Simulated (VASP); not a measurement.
# SrTe in VASP: further runs

SrTe is run at these levels: PBEsol, PBE; tasks: single point, molecular dynamics.

All numbers are computed with VASP 6.6.1; they aren't measurements. Logs are shortened: lines on timing, memory, paths and dates and some standing lists are left out, and cuts for length are marked.

## 1. The cell of the first run

The typed cell holds 16 atoms: a = 9.483 Å, b = 9.483 Å, c = 9.483 Å, α = 60.00°, β = 60.00°, γ = 60.00°.

## 2. Single point, PBEsol

File INCAR:

```
SYSTEM = SrTe
ALGO     = Normal         ! electronic algorithm
EDIFF    = 1E-6           ! SCF threshold, eV
ENCUT    = 400            ! plane-wave cutoff, eV
GGA      = PS             ! functional
GGA_COMPAT= .False.      
ISIF     = 2              ! what is computed and relaxed
ISMEAR   = -1             ! smearing method
LASPH    = .True.         ! aspherical terms in the spheres
LCHARG   = .False.        ! write CHGCAR
LREAL    = .False.        ! projectors in reciprocal space
LWAVE    = .False.        ! write WAVECAR
NBANDS   = 78             ! bands
NELM     = 120            ! most SCF steps
PREC     = Accurate       ! precision mode
SIGMA    = 0.19           ! smearing width, eV
```

File KPOINTS:

```
k-points
0
Gamma
  2 2 2
  0 0 0
```

File POSCAR:

```
SrTe
1.0
    0.0000000000      6.7055164041      6.7055164041
    6.7055164041      0.0000000000      6.7055164041
    6.7055164041      6.7055164041      0.0000000000
Sr Te
8 8
Direct
   -0.0031226529     -0.0002305564      0.0066904616
    0.0023739410     -0.0114306633      0.5077790128
    0.0021211640      0.4969808884     -0.0012390545
   -0.0013215984      0.5095829753      0.4975673459
    0.4995653277     -0.0079606844      0.0077290841
    0.4995038112      0.0055351442      0.4934859302
    0.4993574392      0.5140132828     -0.0088967794
    0.5090169488      0.4947240899      0.5010341184
    0.2475120334      0.2534468485      0.2472523964
    0.2589541052      0.2452367425      0.7401586546
    0.2533015949      0.7514326558      0.2470656845
    0.2505561688      0.7495829101      0.7504252017
    0.7393787743      0.2490269801      0.2586323551
    0.7376885987      0.2505684721      0.7589443815
    0.7472118772      0.7539570699      0.2473025790
    0.7505131144      0.7485542794      0.7549314169
```

Potentials or basis: VASP PAW PBE potentials, release 64 (Sr_sv, Te).

The run is started by

```
> cat potpaw_PBE.64/Sr_sv/POTCAR potpaw_PBE.64/Te/POTCAR > POTCAR
> mpirun -np 1 vasp_std > vasp.out
```

OUTCAR:

```text
SYSTEM = SrTe
   EDIFF = 1E-6
   ENCUT = 400
   GGA = PS
   ISIF = 2
   ISMEAR = -1
   LASPH = .True.
   LREAL = .False.
   NELM = 120
   PREC = Accurate

 ion  position               nearest neighbor table
   1  0.997  1.000  0.007-  15 3.32  11 3.33  13 3.36  12 3.40  14 3.40  10 3.41   4 4.65   6 4.67
                             7 4.69   3 4.70   2 4.73   5 4.74   5 4.75   2 4.76   3 4.78   7 4.80
   2  0.002  0.989  0.508-  12 3.29  16 3.30  11 3.34   9 3.42  13 3.44  14 3.44   4 4.61   3 4.66
                             1 4.73   5 4.73   6 4.73   8 4.74   8 4.74   5 4.75   6 4.76   1 4.76
   3  0.002  0.497  0.999-   9 3.31  16 3.32  12 3.36  15 3.39  10 3.42  13 3.43   2 4.66   1 4.70
                             4 4.71   8 4.72   7 4.73   5 4.73   5 4.75   7 4.76   8 4.76   4 4.77
   4  0.999  0.510  0.498-  16 3.33  11 3.33  15 3.36  10 3.38   9 3.40  14 3.49   2 4.61   1 4.65
                             8 4.70   7 4.71   3 4.71   6 4.72   6 4.76   3 4.77   7 4.78   8 4.79
   5  0.500  0.992  0.008-  11 3.27  15 3.27  16 3.33  14 3.33   9 3.36  10 3.41   7 4.61   6 4.67
                             8 4.70   2 4.73   3 4.73   1 4.74   1 4.75   3 4.75   2 4.75   8 4.79
   6  0.500  0.006  0.493-  13 3.24  10 3.26  15 3.34   9 3.34  12 3.39  16 3.44   1 4.67   5 4.67
                             7 4.69   4 4.72   8 4.72   2 4.73   2 4.76   8 4.76   4 4.76   7 4.79
   7  0.499  0.514  0.991-  16 3.26  12 3.28  11 3.31  14 3.33  13 3.41   9 3.44   5 4.61   1 4.69
                             6 4.69   8 4.70   4 4.71   3 4.73   3 4.76   4 4.78   8 4.79   6 4.79
   8  0.509  0.495  0.501-  14 3.27  13 3.28  15 3.34  10 3.35  12 3.38  11 3.42   7 4.70   5 4.70
                             4 4.70   3 4.72   6 4.72   2 4.74   2 4.74   3 4.76   6 4.76   5 4.79
   9  0.248  0.253  0.247-   3 3.31   6 3.34   5 3.36   4 3.40   2 3.42   7 3.44
  10  0.259  0.245  0.740-   6 3.26   8 3.35   4 3.38   1 3.41   5 3.41   3 3.42
  11  0.253  0.751  0.247-   5 3.27   7 3.31   4 3.33   1 3.33   2 3.34   8 3.42
  12  0.251  0.750  0.750-   7 3.28   2 3.29   3 3.36   8 3.38   6 3.39   1 3.40
  13  0.739  0.249  0.259-   6 3.24   8 3.28   1 3.36   7 3.41   3 3.43   2 3.44
  14  0.738  0.251  0.759-   8 3.27   7 3.33   5 3.33   1 3.40   2 3.44   4 3.49
  15  0.747  0.754  0.247-   5 3.27   1 3.32   8 3.34   6 3.34   4 3.36   3 3.39
  16  0.751  0.749  0.755-   7 3.26   2 3.30   3 3.32   5 3.33   4 3.33   6 3.44

  LATTYP: Found a face centered cubic cell.
 ALAT       =    13.4110328082

  Lattice vectors:

 A1 = (   0.0000000000,   6.7055164041,   6.7055164041)
 A2 = (   6.7055164041,   0.0000000000,   6.7055164041)
 A3 = (   6.7055164041,   6.7055164041,   0.0000000000)

Analysis of symmetry for initial positions (statically):
=====================================================================
 Subroutine PRICEL returns:
 Original cell was already a primitive cell.

 Routine SETGRP: Setting up the symmetry group for a
 face centered cubic supercell.

 Subroutine GETGRP returns: Found  1 space group operations
 (whereof  1 operations were pure point group operations)
[... 142 lines left out ...]
   ISMEAR =    -1;   SIGMA  =   0.19  broadening in eV -4-tet -1-fermi 0-gaus
   EFERMI_NEDOS =   21; number of points for ismear=-14 and -15
   IALGO  =     38    algorithm
   IMIX   =      4    mixing-type and parameters
     AMIX     =   0.40;   BMIX     =  1.00
     AMIX_MAG =   1.60;   BMIX_MAG =  1.00
  volume/ion in A,a.u.               =      37.69       254.33
  Fermi-wavevector in a.u.,A,eV,Ry     =   0.976568  1.845446 12.975679  0.953686
  Thomas-Fermi vector in A             =   2.107197
   LORBIT       =      0    0 simple, 1 ext, 2 COOP (PROOUT), +10 PAW based schemes
   GGA     = PS    functional components
   LHFCALC =     F    Hartree Fock is set to
   AEXX    =    0.0000 exact exchange contribution
   IVDW    =     0    specifies the selected vdW correction
   LEPSILON=     F    determine dielectric tensor
   LRPA    =     F    only Hartree local field effects (RPA)
 non-spin polarized calculation
  energy-cutoff  :      400.00
  volume of cell :      603.01
 maximum number of plane-waves:     10969
 NGX is ok and might be reduce to    64
   NGX = 31   NGY = 31   NGZ = 31

 number of electron     127.9999999 magnetization

 Free energy of the ion-electron system (eV)
  ---------------------------------------------------
  ext. energy  EPLUGINS =         0.00000000
  ---------------------------------------------------
  free energy    TOTEN  =       -70.30880323 eV

  energy without entropy =      -70.27827818  energy(sigma->0) =      -70.29354071

 E-fermi :   3.4724     XC(G=0):  -8.5897

 val. band max:        2.6135814400   @ k =   0.0000   0.0000   0.0000
 cond. band min:       4.2555892354   @ k =   0.0000   0.0000   0.0000
 fundamental gap:      1.6420077954
 Fermi energy:         3.4723828673

 k-point     1 :       0.0000    0.0000    0.0000
  band No.  band energies     occupation
      1     -32.1206      2.00000
      2     -32.0919      2.00000
      3     -32.0887      2.00000
      4     -32.0877      2.00000
      5     -31.9808      2.00000
      6     -31.9780      2.00000
[... 621 lines left out ...]
     75       6.7794      0.00000
     76       6.8400      0.00000
 [bands above 76 left out]

------------------------ aborting loop because EDIFF is reached ----------------------------------------

  FORCE on cell =-STRESS in cart. coord.  units (eV):
  Direction    XX          YY          ZZ          XY          YZ          ZX
  --------------------------------------------------------------------------------------
  -------------------------------------------------------------------------------------
  Total       -4.5365038     -4.4552112     -4.2384270      0.0714644      0.0421065      0.0382633
  in kB      -12.0532781    -11.8372874    -11.2613020      0.1898776      0.1118750      0.1016638
  external PRESSURE =     -11.7172892 kB  Pullay stress =       0.0000000 kB

 VOLUME and BASIS-vectors are now :
 -----------------------------------------------------------------------------
  energy-cutoff  :      400.00
  volume of cell :      603.01
      direct lattice vectors                 reciprocal lattice vectors
     0.000000000  6.705516404  6.705516404    -0.074565473  0.074565473  0.074565473
     6.705516404  0.000000000  6.705516404     0.074565473 -0.074565473  0.074565473
     6.705516404  6.705516404  0.000000000     0.074565473  0.074565473 -0.074565473

 POSITION                                       TOTAL-FORCE (eV/Angst)
 -----------------------------------------------------------------------------------
      6.74883      6.72944     13.38855        -0.048468     -0.168912      0.143218
     10.03379      3.42084      6.64479         0.188512     -0.177874      0.233110
     10.02972      6.71143      3.34674        -0.051744      0.087817     -0.054371
      6.75346     10.03310     10.11367        -0.199370      0.089972     -0.215992
      6.70396      3.40167     10.00198         0.115969     -0.234876      0.203490
      3.34619      6.65851      3.38655        -0.006775      0.002575     -0.170945
[... 8 lines left out ...]
      6.71396      6.66873     10.06611        -0.073311      0.197191     -0.013841
     10.08165     10.09478     10.05202        -0.081586     -0.103302      0.071205
 -----------------------------------------------------------------------------------
    total drift:                               -0.000107      0.000170     -0.000112

  FREE ENERGIE OF THE ION-ELECTRON SYSTEM (eV)
  ---------------------------------------------------
  free  energy   TOTEN  =       -70.3088032347 eV

  energy  without entropy=      -70.2782781774  energy(sigma->0) =      -70.29354071
```

OSZICAR:

```text
N       E                     dE             d eps       ncg     rms          rms(c)
DAV:   1     0.776075538361E+03    0.77608E+03   -0.48003E+04  1264   0.115E+03
DAV:   2     0.260699891811E+01   -0.77347E+03   -0.75262E+03  1576   0.283E+02
DAV:   3    -0.669362664149E+02   -0.69543E+02   -0.69262E+02  1578   0.684E+01
DAV:   4    -0.710692090280E+02   -0.41329E+01   -0.41267E+01  1888   0.173E+01
DAV:   5    -0.713124070501E+02   -0.24320E+00   -0.24316E+00  1752   0.309E+00    0.435E+01
DAV:   6    -0.703811457782E+02    0.93126E+00   -0.19096E+00  1440   0.329E+00    0.263E+01
DAV:   7    -0.703280148317E+02    0.53131E-01   -0.21000E+00  1640   0.385E+00    0.194E+00
DAV:   8    -0.703046550887E+02    0.23360E-01   -0.32747E-01  1504   0.105E+00    0.733E-01
DAV:   9    -0.703080273061E+02   -0.33722E-02   -0.23904E-02  1664   0.303E-01    0.250E-01
DAV:  10    -0.703086109107E+02   -0.58360E-03   -0.19716E-03  1632   0.994E-02    0.993E-02
DAV:  11    -0.703087741855E+02   -0.16327E-03   -0.15616E-04  1656   0.377E-02    0.387E-02
DAV:  12    -0.703088019965E+02   -0.27811E-04   -0.30144E-05  1576   0.150E-02    0.938E-03
DAV:  13    -0.703088036776E+02   -0.16811E-05   -0.33043E-06  1160   0.473E-03    0.627E-03
DAV:  14    -0.703088032347E+02    0.44292E-06   -0.72645E-07   864   0.262E-03
   1 F= -.70308803E+02 E0= -.70293541E+02  d E =-.305251E-01
```

stdout:

```text
POSCAR found type information on POSCAR SrTe
 POSCAR found :  2 types and      16 ions
 scaLAPACK will be used
 -----------------------------------------------------------------------------
|                                                                             |
|                                                                             |
|     You enforced a specific xc type in the INCAR file but a different       |
|     I HOPE YOU KNOW WHAT YOU ARE DOING!                                     |
|                                                                             |
 -----------------------------------------------------------------------------

 LDA part: xc-table for (Slater+PW92), standard interpolation
 POSCAR, INCAR and KPOINTS ok, starting setup
 FFT: planning ... GRIDC
 FFT: planning ... GRID_SOFT
 FFT: planning ... GRID
 WAVECAR not read
 entering main loop
```

It took 5.1 min on 1 thread of Oxide Virtual Turin-like, shared host; peak memory 0.62 GiB.

What came out:

```yaml
Free_energy: -70.3088 eV
Pressure: -1.2 GPa
Largest_force: 0.386 eV/Å
Band_gap_on_the_k_mesh: 1.64 eV
```

Forces in eV/Å, atoms in the order of the input:
```
Sr  -0.048 -0.169  0.143
Sr   0.189 -0.178  0.233
Sr  -0.052  0.088 -0.054
Sr  -0.199  0.090 -0.216
Sr   0.116 -0.235  0.203
Sr  -0.007  0.003 -0.171
Sr  -0.109  0.169 -0.330
Sr   0.106 -0.116 -0.096
Te   0.060  0.030 -0.055
Te   0.320 -0.013 -0.126
Te   0.101  0.034 -0.152
Te   0.029 -0.046 -0.004
Te  -0.192  0.064  0.322
Te  -0.157  0.187  0.245
Te  -0.073  0.197 -0.014
Te  -0.082 -0.103  0.071
```

Levels at points of the mesh, in eV from the valence-band top:
```
           k point  band 60  band 61  band 62  band 63  band 64  band 65  band 66  band 67  band 68  band 69
(0.00, 0.00, 0.00)    -0.72    -0.71    -0.02    -0.01     0.00     1.64     1.64     1.65     2.59     3.20
(0.50, 0.00, 0.00)    -0.87    -0.70    -0.66    -0.60    -0.58     2.75     2.80     2.82     2.86     2.87
(0.00, 0.50, 0.00)    -0.83    -0.75    -0.72    -0.56    -0.53     2.73     2.76     2.77     2.91     2.92
(0.00, 0.00, 0.50)    -0.90    -0.66    -0.63    -0.62    -0.60     2.76     2.81     2.84     2.85     2.86
(0.50, 0.50, 0.50)    -0.88    -0.67    -0.66    -0.63    -0.55     2.74     2.79     2.82     2.86     2.88
(0.50, 0.50, 0.00)    -1.01    -0.53    -0.52    -0.48    -0.47     2.25     2.26     3.65     3.68     3.78
(0.00, 0.50, 0.50)    -1.02    -0.52    -0.50    -0.49    -0.47     2.25     2.26     3.67     3.68     3.74
(0.50, 0.00, 0.50)    -1.02    -0.51    -0.50    -0.50    -0.47     2.25     2.25     3.66     3.68     3.77
```

Caveat: the atoms stand as in a frame of molecular dynamics; the PAW data sets were made with another functional, which shifts forces and pressure a little; spin-orbit coupling is left out, which moves the levels of the heavy elements.

## 3. Single point, PBE

File INCAR:

```
PREC = Accurate ; ENCUT = 400
EDIFF = 1E-6 ; ISMEAR = -1
SIGMA = 0.052 ; LREAL = F
LASPH = T ; NELM = 120
ALGO = Normal ; ISIF = 2
LWAVE = F ; LCHARG = T
GGA = PE ; LELF = T
LVHAR = T ; NBANDS = 78
GGA_COMPAT = F
```

File KPOINTS:

```
regular mesh
0
Gamma
  2 2 2
```

File POSCAR:

```
SrTe
1.0
    0.0000000000      6.7055164041      6.7055164041
    6.7055164041      0.0000000000      6.7055164041
    6.7055164041      6.7055164041      0.0000000000
Sr Te
8 8
Direct
    0.0043608871     -0.0052637258      0.0082612578
   -0.0085153770     -0.0017603417      0.5057773027
    0.0111872070      0.4960657464     -0.0021755222
    0.0026795103      0.5049397087      0.4953735551
    0.5041575169      0.0006496890     -0.0054955499
    0.5046437584     -0.0096814318      0.5105072889
    0.4921202635      0.5043540715     -0.0022685054
    0.5073586872      0.4991166673      0.4908654012
    0.2434228629      0.2530043770      0.2496792043
    0.2451505449      0.2555950797      0.7466841774
    0.2459065642      0.7522777063      0.2535320768
    0.2498873165      0.7424613110      0.7521598928
    0.7503915727      0.2627907970      0.2461623983
    0.7461811587      0.2524112832      0.7567153213
    0.7581747167      0.7399884962      0.2498979794
    0.7485299711      0.7494223707      0.7445885893
```

Potentials or basis: VASP PAW PBE potentials, release 64 (Sr_sv, Te).

The run is started by

```
> cat potpaw_PBE.64/Sr_sv/POTCAR potpaw_PBE.64/Te/POTCAR > POTCAR
> mpirun -np 1 vasp_std > vasp.out
```

It took 6.8 min on 1 thread of Oxide Virtual Turin-like, shared host; peak memory 0.63 GiB.

It converged, with:

```yaml
Free_energy: -65.8537 eV
Pressure: 0.5 GPa
Largest_force: 0.526 eV/Å
Band_gap_on_the_k_mesh: 1.74 eV
```

Forces on the atoms (eV/Å):
```
Sr   0.019 -0.319  0.025
Sr   0.087  0.043  0.256
Sr   0.043 -0.206 -0.157
Sr  -0.109  0.076 -0.243
Sr   0.150  0.045 -0.059
Sr  -0.052 -0.512  0.106
Sr  -0.011  0.251 -0.038
Sr   0.228  0.084 -0.122
Te  -0.125  0.355 -0.023
Te  -0.179  0.202 -0.003
Te  -0.062  0.083  0.171
Te   0.101 -0.168  0.269
Te  -0.303  0.006 -0.313
Te  -0.171  0.030  0.039
Te   0.226 -0.248  0.127
Te   0.158  0.278 -0.036
```

Stress tensor (GPa, compression positive):
```
 0.41  0.01 -0.01
 0.01  0.55  0.01
-0.01  0.01  0.43
```

Levels at points of the mesh, in eV from the valence-band top:
| k point | band 60 | band 61 | band 62 | band 63 | band 64 | band 65 | band 66 | band 67 | band 68 | band 69 |
| --- | --- | --- | --- | --- | --- | --- | --- | --- | --- | --- |
| (0.00, 0.00, 0.00) | -0.72 | -0.71 | -0.01 | -0.01 | 0.00 | 1.74 | 1.74 | 1.75 | 2.75 | 3.27 |
| (0.50, 0.00, 0.00) | -0.87 | -0.65 | -0.64 | -0.60 | -0.59 | 2.84 | 2.91 | 2.92 | 2.93 | 2.95 |
| (0.00, 0.50, 0.00) | -0.83 | -0.72 | -0.69 | -0.56 | -0.54 | 2.83 | 2.85 | 2.88 | 2.97 | 2.99 |
| (0.00, 0.00, 0.50) | -0.88 | -0.64 | -0.62 | -0.60 | -0.59 | 2.88 | 2.90 | 2.92 | 2.93 | 2.93 |
| (0.50, 0.50, 0.50) | -0.85 | -0.68 | -0.65 | -0.59 | -0.57 | 2.85 | 2.86 | 2.91 | 2.95 | 2.97 |
| (0.50, 0.50, 0.00) | -1.00 | -0.50 | -0.49 | -0.48 | -0.47 | 2.32 | 2.37 | 3.76 | 3.80 | 3.82 |
| (0.00, 0.50, 0.50) | -1.01 | -0.49 | -0.49 | -0.48 | -0.47 | 2.33 | 2.36 | 3.77 | 3.79 | 3.84 |
| (0.50, 0.00, 0.50) | -0.99 | -0.50 | -0.49 | -0.48 | -0.48 | 2.28 | 2.40 | 3.72 | 3.75 | 3.79 |

Caveat: spin-orbit coupling is left out, which moves the levels of the heavy elements.

## 4. Molecular dynamics, PBEsol

File INCAR:

```
SYSTEM = SrTe
  ALGO = Normal
  EDIFF = 1E-5
  ENCUT = 350
  GGA = PS
  GGA_COMPAT = .False.
  IBRION = 0
  ISIF = 2
  ISMEAR = -1
  ISYM = 0
  LANGEVIN_GAMMA = 10 10
  LASPH = .True.
  LCHARG = .False.
  LREAL = .False.
  LWAVE = .False.
  MAXMIX = 40
  MDALGO = 3
  NELM = 120
  NELMIN = 4
  NSW = 20
  POTIM = 1.5
  PREC = Normal
  RANDOM_SEED = 3127 0 0
  SIGMA = 0.19
  TEBEG = 2200.0
  TEEND = 2200.0
```

File KPOINTS:

```
k-points
0
Gamma
  2 2 2
  0 0 0
```

File POSCAR:

```
SrTe
1.0
    0.0000000000      6.7055164041      6.7055164041
    6.7055164041      0.0000000000      6.7055164041
    6.7055164041      6.7055164041      0.0000000000
Sr Te
8 8
Direct
    0.0000000000      0.0000000000      0.0000000000
    0.0000000000      0.0000000000      0.5000000000
    0.0000000000      0.5000000000      0.0000000000
    0.0000000000      0.5000000000      0.5000000000
    0.5000000000      0.0000000000      0.0000000000
    0.5000000000      0.0000000000      0.5000000000
    0.5000000000      0.5000000000      0.0000000000
    0.5000000000      0.5000000000      0.5000000000
    0.2500000000      0.2500000000      0.2500000000
    0.2500000000      0.2500000000      0.7500000000
    0.2500000000      0.7500000000      0.2500000000
    0.2500000000      0.7500000000      0.7500000000
    0.7500000000      0.2500000000      0.2500000000
    0.7500000000      0.2500000000      0.7500000000
    0.7500000000      0.7500000000      0.2500000000
    0.7500000000      0.7500000000      0.7500000000
```

The run is started by

```
> cat potpaw_PBE.64/Sr_sv/POTCAR potpaw_PBE.64/Te/POTCAR > POTCAR
> mpirun -np 1 vasp_std > vasp.out
```

Wall time 52 min (1 thread of Oxide Virtual Turin-like, shared host); peak memory 0.58 GiB.

The path:
```tsv
step	potential energy change (eV)	largest force (eV/Å)	pressure (GPa)	volume (Å³)	temperature (K)
1	0.0000	0.0000	-1.26	603.01	2104
2	0.0029	0.0664	-1.26	603.01	2050
3	0.0119	0.1334	-1.25	603.01	2072
4	0.0265	0.1998	-1.24	603.01	2077
5	0.0468	0.2703	-1.22	603.01	2102
6	0.0733	0.3491	-1.20	603.01	2072
7	0.1045	0.4305	-1.18	603.01	1934
8	0.1395	0.5126	-1.15	603.01	1874
9	0.1790	0.5923	-1.12	603.01	1881
10	0.2242	0.6710	-1.09	603.01	1895
11	0.2733	0.7525	-1.05	603.01	1965
12	0.3284	0.8358	-1.02	603.01	2032
13	0.3870	0.9098	-0.98	603.01	1923
14	0.4475	0.9774	-0.94	603.01	1834
15	0.5116	1.0428	-0.89	603.01	1844
16	0.5815	1.1099	-0.85	603.01	1833
17	0.6558	1.1732	-0.80	603.01	1846
18	0.7353	1.2429	-0.74	603.01	1920
19	0.8219	1.3075	-0.69	603.01	1968
20	0.9101	1.3658	-0.63	603.01	1967
```

Caveat: the k points lie up to 0.41 Å⁻¹ apart; the PAW data sets were made with another functional, which shifts forces and pressure a little; spin-orbit coupling is left out, which moves the levels of the heavy elements.

## 5. Overview

```csv
task,level,cell,cutoff (eV),smearing,gap on the mesh (eV),pressure (GPa),largest force (eV/Å)
single point,PBEsol,"as given, atomic positions A",400,fermi-dirac 0.19 eV,1.64,-1.2,0.39
single point,PBE,"as given, atomic positions B",400,fermi-dirac 0.052 eV,1.74,0.5,0.53
molecular dynamics,PBEsol,"as given, atomic positions C",350,fermi-dirac 0.19 eV,-,-,-
```

Alike in all rows: potentials or basis VASP PAW PBE potentials, release 64 (Sr_sv, Te); no spin polarisation; k mesh 2 × 2 × 2.

Caveats: some runs use coarse meshes; spin-orbit coupling is left out, which moves the levels of the heavy elements; the PAW data sets were made with another functional, which shifts forces and pressure a little (at least some runs); the atoms stand as in a frame of molecular dynamics (at least some runs).

Absolute energies hang on the potentials; compare differences alone.
